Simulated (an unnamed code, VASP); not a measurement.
# Al (111): VASP beside the unnamed code, part 2 of 2

Wanted: the spread between two codes on one cell, functional and k mesh. The cell is taken from a series of runs on this material, whose earlier steps may have relaxed, scaled, displaced or heated it; both programs get it as it stands.

VASP 6.6.1 and the unnamed code.

So far: Set-up; VASP: single point, PBEsol; the unnamed code: single point, PBEsol; Differences; the unnamed code: single point, RPBE.

### 6. VASP: single point, RPBE

Level of this step: RPBE; plane waves and PAW (Al) (VASP).

The same cell, functional, mesh and smearing now go to VASP, with its own data sets.

INCAR

```
SYSTEM = Al
PREC = Accurate
ENCUT = 400
EDIFF = 1E-06
NELM = 120
ISMEAR = -1
SIGMA = 0.1
LREAL = .FALSE.
ALGO = Normal
GGA = RP
NBANDS = 17
LORBIT = 11
LWAVE = .FALSE.
LCHARG = .FALSE.
ISIF = 2
LDIPOL = .TRUE.
IDIPOL = 3
DIPOL = 0.5 0.5 0.5
LVHAR = .TRUE.
LASPH = .TRUE.
GGA_COMPAT = .FALSE.
NELMDL = -8
KPAR = 2
```

POSCAR

```
Al
1.0
    2.8637824638      0.0000000000      0.0000000000
    1.4318912319      2.4801083646      0.0000000000
    0.0000000000      0.0000000000     32.0296115413
Al
7
Direct
    0.0000000000      0.0000000000      0.2809899829
    0.3333333333      0.3333333333      0.3539933219
    0.6666666667      0.6666666667      0.4269966610
    0.0000000000      0.0000000000      0.5000000000
    0.3333333333      0.3333333333      0.5730033390
    0.6666666667      0.6666666667      0.6460066781
    0.0000000000      0.0000000000      0.7190100171
```

KPOINTS

```
Automatic mesh
0
Gamma
16 16 1
0 0 0
```

The projector-augmented-wave data sets are Al (PBE family, release 64).

Launch:

```sh
mpirun -np 2 vasp_std
```

Numbers of over 12 decimals in the logs are rounded to 6 here.

The log of the run:

```text
[banner, memory and clock lines left out]
running    2 mpi-ranks, on    1 nodes
[...]
[... a notice as in an earlier step ...]

 LDA part: xc-table for (Slater+PW92), standard interpolation
 POSCAR, INCAR and KPOINTS ok, starting setup
[...]
entering main loop
       N       E                     dE             d eps       ncg     rms          rms(c)
DAV:   1     0.450368880539E+02    0.45037E+02   -0.58349E+03  1020   0.717E+02
DAV:   2    -0.217362521733E+02   -0.66773E+02   -0.63741E+02  1358   0.129E+02
DAV:   3    -0.245808680740E+02   -0.28446E+01   -0.27723E+01  1532   0.263E+01
DAV:   4    -0.246650992272E+02   -0.84231E-01   -0.84082E-01  1621   0.527E+00
[...]
DAV:  25    -0.239451341493E+02   -0.89043E-05   -0.49331E-07   753   0.176E-03    0.245E-03
DAV:  26    -0.239451373013E+02   -0.31520E-05   -0.17303E-07   745   0.123E-03    0.185E-03
DAV:  27    -0.239451381698E+02   -0.86859E-06   -0.32871E-08   695   0.775E-04
   1 F= -.23945138E+02 E0= -.23897728E+02  d E =-.948194E-01
```

Parts of OUTCAR (step 6):

```text
  Total       -0.6925621     -0.6925621      0.7547091     -0.0000000     -0.0000000     -0.0000000
  in kB       -4.8776089     -4.8776089      5.3153002     -0.0000000     -0.0000000     -0.0000000
  external PRESSURE =      -1.4799725 kB  Pullay stress =       0.0000000 kB

 POSITION                                       TOTAL-FORCE (eV/Angst)
 -----------------------------------------------------------------------------------
      0.00000      0.00000      9.00000        -0.000000      0.000000     -0.085664
      1.43189      0.82670     11.33827         0.000000      0.000000      0.068802
      2.86378      1.65341     13.67654        -0.000000     -0.000000     -0.046514
      0.00000      0.00000     16.01481        -0.000000      0.000000      0.000000
      1.43189      0.82670     18.35307         0.000000      0.000000      0.046514
      2.86378      1.65341     20.69134        -0.000000      0.000000     -0.068802
      0.00000      0.00000     23.02961         0.000000      0.000000      0.085664
 -----------------------------------------------------------------------------------
    total drift:                               -0.000000      0.000000      0.000000

  FREE ENERGIE OF THE ION-ELECTRON SYSTEM (eV)
  ---------------------------------------------------
  free  energy   TOTEN  =       -23.9451381698 eV

  energy  without entropy=      -23.8503187463  energy(sigma->0) =      -23.89772846

[... 2 parts as in an earlier step ...]

[... 1 further part left out ...]
[key lines of the parts left out:]
E-fermi :   2.2051
```

### 7. Side by side

The two programs side by side:

```csv
quantity,unnamed code,VASP,difference
"work function, lower of the two faces (eV)",3.96,3.97,0.00
"work function, higher of the two faces (eV)",3.96,3.97,0.00
```

Where the cell holds vacuum, a pressure given here is an average over it and none of the material.

### 8. VASP: single point, r2SCAN

A single point takes one fixed geometry, so differences don't come from the geometry; what else differs is listed under the comparison.

INCAR

```
SYSTEM = Al
PREC = Accurate
ENCUT = 440
EDIFF = 1E-06
NELM = 120
ISMEAR = -1
SIGMA = 0.1
LREAL = .FALSE.
ALGO = Normal
METAGGA = R2SCAN
LASPH = .TRUE.
NBANDS = 17
LORBIT = 11
LWAVE = .FALSE.
LCHARG = .FALSE.
ISIF = 2
LDIPOL = .TRUE.
IDIPOL = 3
DIPOL = 0.5 0.5 0.5
LVHAR = .TRUE.
GGA_COMPAT = .FALSE.
NELMDL = -8
LMIXTAU = .TRUE.
KPAR = 2
```

POSCAR is that of step 6.

KPOINTS is that of step 6.

Launch:

```sh
mpirun -np 2 vasp_std
```

The log of the run:

```text
[banner, memory and clock lines left out]
running    2 mpi-ranks, on    1 nodes
[...]
[... a notice as in an earlier step ...]

 LDA part: xc-table for (None), standard interpolation
 POSCAR, INCAR and KPOINTS ok, starting setup
[...]
entering main loop
       N       E                     dE             d eps       ncg     rms          rms(c)
DAV:   1     0.272281793676E+02    0.27228E+02   -0.64423E+03  1020   0.798E+02
DAV:   2    -0.450076547060E+02   -0.72236E+02   -0.68799E+02  1346   0.132E+02
DAV:   3    -0.481838090798E+02   -0.31762E+01   -0.31004E+01  1448   0.279E+01
DAV:   4    -0.482950632691E+02   -0.11125E+00   -0.10978E+00  1670   0.609E+00
[...]
DAV:  66    -0.463201970233E+02    0.21749E-04   -0.19678E-06   896   0.142E-02    0.248E-03
DAV:  67    -0.463201756154E+02    0.21408E-04   -0.94081E-06  1016   0.308E-02    0.234E-03
DAV:  68    -0.463201750898E+02    0.52564E-06   -0.13942E-06   840   0.129E-02
   1 F= -.46320175E+02 E0= -.46275445E+02  d E =-.894610E-01
```

OUTCAR, selected parts (step 8):

```text
  Total       -3.9448005     -3.9448005     -2.0000886      0.0000000      0.0000000      0.0000000
  in kB      -27.7826248    -27.7826248    -14.0863175      0.0000000      0.0000000      0.0000000
  external PRESSURE =     -23.2171890 kB  Pullay stress =       0.0000000 kB

 POSITION                                       TOTAL-FORCE (eV/Angst)
 -----------------------------------------------------------------------------------
      0.00000      0.00000      9.00000         0.000000      0.000000      0.106868
      1.43189      0.82670     11.33827         0.000000     -0.000000      0.074457
      2.86378      1.65341     13.67654        -0.000000      0.000000     -0.044427
      0.00000      0.00000     16.01481         0.000000      0.000000     -0.000000
      1.43189      0.82670     18.35307        -0.000000     -0.000000      0.044427
      2.86378      1.65341     20.69134         0.000000      0.000000     -0.074457
      0.00000      0.00000     23.02961         0.000000      0.000000     -0.106868
 -----------------------------------------------------------------------------------
    total drift:                               -0.000000     -0.000000      0.000000

  FREE ENERGIE OF THE ION-ELECTRON SYSTEM (eV)
  ---------------------------------------------------
  free  energy   TOTEN  =       -46.3201750898 eV

  energy  without entropy=      -46.2307140913  energy(sigma->0) =      -46.27544459

[... 1 part as in an earlier step ...]

[... 2 further parts left out ...]
[key lines of the parts left out:]
E-fermi :   2.0980
```

### 9. The unnamed code: single point, r2SCAN

The same cell, functional, mesh and smearing now go to the unnamed code, which takes its cutoff from its data sets.

The cell is taken from a series of runs on this material, whose earlier steps may have relaxed, scaled, displaced or heated it; both programs get it as it stands.

input.yaml

```yaml
crystal:
  lattice:
    - [2.8637824638, 0.0, 0.0]
    - [1.4318912319, 2.4801083646, 0.0]
    - [0.0, 0.0, 32.0296115413]
  atoms:
    - { symbol: Al, position: [0.0, 0.0, 0.2809899829] }
    - { symbol: Al, position: [0.3333333333, 0.3333333333, 0.3539933219] }
    - { symbol: Al, position: [0.6666666667, 0.6666666667, 0.426996661] }
    - { symbol: Al, position: [0.0, 0.0, 0.5] }
    - { symbol: Al, position: [0.3333333333, 0.3333333333, 0.573003339] }
    - { symbol: Al, position: [0.6666666667, 0.6666666667, 0.6460066781] }
    - { symbol: Al, position: [0.0, 0.0, 0.7190100171] }
kpoints:
  mp_grid: { grid: [16, 16, 1] }
hamiltonian:
  xc: r2scan
scf:
  occupations: { method: fermi_dirac, width: 0.1 }
  convergence: { dr2_threshold: 1.0e-09 }
efield:
  axis: 3
  dipole_correction: true
  ramp_position: 0.97
  ramp_width: 0.06
output:
  write_potential: true
  write_density: true
  volumetric_format: npy
```

Launch:

```sh
dft run input.yaml --threads 2 --pin off --max-ram 3072MiB --backend cpu --events-out ev --progress --plain --runs-dir out
```

The log of the run:

```text
[...]
Crystal: 7 atoms, lattice volume = 227.490 Å³
Basis set: ecut = 500 eV, 5733 PW (Γ), exchange–correlation on 96×96×960 points (64 copies of the dense FFT grid, shifted against one another)
Bands: 18, of which v1, the nominal top of the filled ones, is band 11 counted from 1 (10 counted from 0)
Symmetry: 6 space group operations
[...]
k-point 0: bands = [... 7 lower, -2.0764, -0.0740, 1.9095, 3.8525, 5.4270, 6.0754, 6.8348, 6.8523, ... 3 higher]
  k-point 1: bands = [... 7 lower, -1.9821, 0.0196, 2.0012, 3.9419, 5.5167, 6.1692, 6.9247, 6.9442, ... 3 higher]
  k-point 2: bands = [... 7 lower, -1.6994, 0.2991, 2.2735, 4.2044, 5.7782, 6.4477, 7.1800, 7.2166, ... 3 higher]
  k-point 29: bands = [... 7 lower, -0.3572, 0.1141, 0.2375, 0.3827, 0.8591, 1.2368, 1.6646, 2.7250, ... 3 higher]
[key lines of the parts left out:]
SCF converged after 8 iterations
Free energy (F): -3782.042565 eV
Fermi energy:    2.082853 eV
Dipole field:    D = 0.000000 V/Å  (p = 0.000000 e·Å, saw-weighted, corrected)
Work function:   Φ+ = 4.0864 eV   Φ− = 4.0864 eV
```

Elapsed: 16 s, on 2 threads of Arm Neoverse V2, shared host.

### 10. Side by side

What differs besides the data sets and the points named for the pairs above, as far as they apply: VASP keeps PBE cores, the unnamed code makes them for the functional; the cutoff is 500 eV in the unnamed code and 440 eV in VASP. Total energies have different zeros and are not compared.

Both answers:

```csv
quantity,unnamed code,VASP,difference
"work function, lower of the two faces (eV)",4.09,4.10,-0.02
"work function, higher of the two faces (eV)",4.09,4.10,-0.02
```

Where the cell holds vacuum, a pressure given here is an average over it and none of the material.

### 11. Summary of results

```yaml
difference_in_work_function_lower_of_the_two_faces_single_point_pbesol: -0.0012 eV
difference_in_work_function_lower_of_the_two_faces_single_point_rpbe: -0.0023 eV
difference_in_work_function_lower_of_the_two_faces_single_point_r2scan: -0.016 eV
```

The difference in work function, lower of the two faces is -0.0012 eV (single point, PBEsol). 1 further pair of this series is not shown here. Such differences can come from data sets, numerical settings and the points named under the comparisons, not from the functional's error against experiment.

[Lines on the potential files, build, host, timing and source positions are cut from VASP's logs without a mark.]

[Logs are printed without paths, hosts, clocks, repeated set-up lines and the standing remarks that a program may print on its own settings, such as how far it seeks lower states.]

[Hosts, paths, dates, database ids (printed as entryN), source tags and the programs' standing remarks are cut or masked in the printed files.]

[VASP runs that did not converge can be left out without a line of their own.]
